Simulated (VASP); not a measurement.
Output of a VASP run:

### OSZICAR
```
       N       E                     dE             d eps       ncg     rms          rms(c)
DAV:   1    -0.105240915887E+03   -0.10524E+03   -0.75096E-03 10872   0.139E+00    0.127E+00
DAV:   2    -0.105772135862E+03   -0.53122E+00   -0.91544E-01 10800   0.150E+01    0.130E+01
DAV:   3    -0.105347970505E+03    0.42417E+00   -0.11569E+00 10376   0.151E+01    0.697E+00
DAV:   4    -0.105235967937E+03    0.11200E+00   -0.24344E-01 10512   0.610E+00    0.101E+00
DAV:   5    -0.105235664099E+03    0.30384E-03   -0.16167E-02 10344   0.155E+00    0.549E-01
DAV:   6    -0.105236626062E+03   -0.96196E-03   -0.66129E-03  9872   0.110E+00    0.629E-01
DAV:   7    -0.105235598609E+03    0.10275E-02   -0.34308E-03  9912   0.902E-01    0.188E-01
DAV:   8    -0.105235667857E+03   -0.69249E-04   -0.76271E-04 10096   0.420E-01    0.191E-01
DAV:   9    -0.105235587363E+03    0.80494E-04   -0.25642E-04  9768   0.245E-01    0.851E-02
DAV:  10    -0.105235609673E+03   -0.22310E-04   -0.83112E-05 10696   0.141E-01    0.106E-01
DAV:  11    -0.105235583814E+03    0.25859E-04   -0.68165E-05 10024   0.129E-01    0.280E-02
DAV:  12    -0.105235598505E+03   -0.14691E-04   -0.25095E-05 11936   0.739E-02    0.549E-02
DAV:  13    -0.105235593778E+03    0.47270E-05   -0.18597E-05 10064   0.712E-02    0.166E-02
DAV:  14    -0.105235596870E+03   -0.30921E-05   -0.57370E-06  8464   0.339E-02    0.221E-02
DAV:  15    -0.105235596280E+03    0.59030E-06   -0.37609E-06  6120   0.306E-02
   1 F= -.10523560E+03 E0= -.10523884E+03  d E =0.972442E-02  mag=    13.1008
```

**OUTCAR**
```
------------------------ aborting loop because EDIFF is reached ----------------------------------------
  FORCE on cell =-STRESS in cart. coord.  units (eV):
  Direction    XX          YY          ZZ          XY          YZ          ZX
  --------------------------------------------------------------------------------------
  Total       -3.6138498     -4.4405419     -1.6752589      0.0000000      0.0000000     -0.0642449
  in kB      -13.0359266    -16.0179814     -6.0430159      0.0000000      0.0000000     -0.2317450
  external PRESSURE =     -11.6989746 kB  Pullay stress =       0.0000000 kB
  volume of cell :      444.16
      direct lattice vectors                 reciprocal lattice vectors
     6.089798242  0.000000000  0.000000000     0.164209053  0.000000000  0.000000000
     0.000000000  2.486149787  0.000000000     0.000000000  0.402228379  0.000000000
     0.000000000  0.000000000 29.336518746     0.000000000  0.000000000  0.034087207
 POSITION                                       TOTAL-FORCE (eV/Angst)
 -----------------------------------------------------------------------------------
      5.10628      0.62154      7.95120         0.006531     -0.000000      0.000606
      1.00908      1.86461      8.58575         0.016005     -0.000000      0.003757
      3.02870      0.62154      9.21781        -0.004071     -0.000000      0.004210
      5.05313      1.86461     10.00617         0.013947     -0.000000      0.005969
      1.02351      0.62154     10.71887        -0.014298      0.000000      0.001802
      3.04274      1.86461     11.41910         0.018229     -0.000000     -0.013334
      5.07037      0.62154     12.15654        -0.005275     -0.000000     -0.001121
      1.01350      1.86461     12.86239        -0.020814     -0.000000     -0.004099
      3.04480      0.62154     13.58631        -0.007732      0.000000      0.015785
      5.07583      1.86461     14.31045         0.002852     -0.000000      0.024435
      1.01397      0.62154     15.02607        -0.002852     -0.000000     -0.024435
      3.04499      1.86461     15.75021         0.007732     -0.000000     -0.015785
      5.07630      0.62154     16.47413         0.020814     -0.000000      0.004099
      1.01943      1.86461     17.17998         0.005275      0.000000      0.001121
      3.04705      0.62154     17.91742        -0.018229     -0.000000      0.013334
      5.06629      1.86461     18.61765         0.014298     -0.000000     -0.001802
      1.03667      0.62154     19.33035        -0.013947     -0.000000     -0.005969
      3.06110      1.86461     20.11870         0.004071     -0.000000     -0.004210
      5.08072      0.62154     20.75077        -0.016005      0.000000     -0.003757
      0.98352      1.86461     21.38532        -0.006531      0.000000     -0.000606
 -----------------------------------------------------------------------------------
    total drift:                                0.000000      0.000000      0.000000
  FREE ENERGIE OF THE ION-ELECTRON SYSTEM (eV)
  ---------------------------------------------------
  free  energy   TOTEN  =      -105.2355962799 eV

  energy  without entropy=     -105.2453207042  energy(sigma->0) =     -105.23883775

 total charge

# of ion       s       p       d       tot
------------------------------------------
    1        0.491   0.322   8.333   9.147
    2        0.497   0.403   8.301   9.201
    3        0.489   0.424   8.302   9.216
    4        0.501   0.509   8.316   9.326
    5        0.495   0.495   8.315   9.306
    6        0.494   0.492   8.309   9.295
    7        0.499   0.500   8.310   9.309
    8        0.498   0.497   8.312   9.308
    9        0.496   0.496   8.308   9.300
   10        0.497   0.497   8.312   9.306
   11        0.497   0.497   8.312   9.306
   12        0.496   0.496   8.308   9.300
   13        0.498   0.497   8.312   9.308
   14        0.499   0.500   8.310   9.309
   15        0.494   0.492   8.309   9.295
   16        0.495   0.495   8.315   9.306
   17        0.501   0.509   8.316   9.326
   18        0.489   0.424   8.302   9.216
   19        0.497   0.403   8.301   9.201
   20        0.491   0.322   8.333   9.147
--------------------------------------------------
tot          9.916   9.271 166.237 185.424

 magnetization (x)
...
```
(Selected blocks of OUTCAR.)

POSCAR:
```
Ni(211) slab
1
    6.0897982416     0.0000000000     0.0000000000
    0.0000000000     2.4861497873     0.0000000000
    0.0000000000     0.0000000000    29.3365187463
Ni
20
Direct
  0.8384967030   0.2500000000   0.2710341592
  0.1657003746   0.7500000000   0.2926643150
  0.4973394653   0.2500000000   0.3142095617
  0.8297700246   0.7500000000   0.3410824376
  0.1680700657   0.2500000000   0.3653764398
  0.4996461498   0.7500000000   0.3892451042
  0.8326010071   0.2500000000   0.4143823371
  0.1664253759   0.7500000000   0.4384429302
  0.4999842617   0.2500000000   0.4631193916
  0.8334972482   0.7500000000   0.4878032266
  0.1665027518   0.2500000000   0.5121967734
  0.5000157383   0.7500000000   0.5368806084
  0.8335746241   0.2500000000   0.5615570698
  0.1673989929   0.7500000000   0.5856176629
  0.5003538502   0.2500000000   0.6107548958
  0.8319299343   0.7500000000   0.6346235602
  0.1702299754   0.2500000000   0.6589175624
  0.5026605347   0.7500000000   0.6857904383
  0.8342996254   0.2500000000   0.7073356850
  0.1615032970   0.7500000000   0.7289658408
```

Reconstruct the remaining input files.

Several could match; the one computed here: the input of the run itself, PBE GGA, plane waves, VASP's PBE PAW potentials (set 64).

KPOINTS:
```
Automatic mesh
0
gamma
 5 11 1
0 0 0
```

INCAR:
```
! general
SYSTEM  = Ni(211) slab
PREC    = Normal
ENCUT   = 400
LREAL   = Auto
LASPH   = .TRUE.

! electronic loop
EDIFF   = 1E-6
NELM    = 100
NELMIN  = 4
ALGO    = Normal
LMAXMIX = 4

! smearing
ISMEAR  = 1
SIGMA   = 0.1

! functional
GGA     = PE

! spin
ISPIN   = 2
MAGMOM  = 0.8 0.8 0.8 0.8 0.8 0.8 0.8 0.8 0.8 0.8 0.8 0.8 0.8 0.8 0.8 0.8 0.8 0.8 0.8 0.8

! output
LWAVE   = .FALSE.
LCHARG  = .FALSE.
LORBIT  = 11
LVHAR   = .TRUE.

! other
LDIPOL  = .TRUE.
IDIPOL  = 3
DIPOL   = 0.5 0.5 0.5
```

POTCAR, in this order: Ni (PBE.64 set). Program: vasp_std. Read from the step before: WAVECAR.

The cell is a thin slab with vacuum, built from Ni (fcc): (211) face.
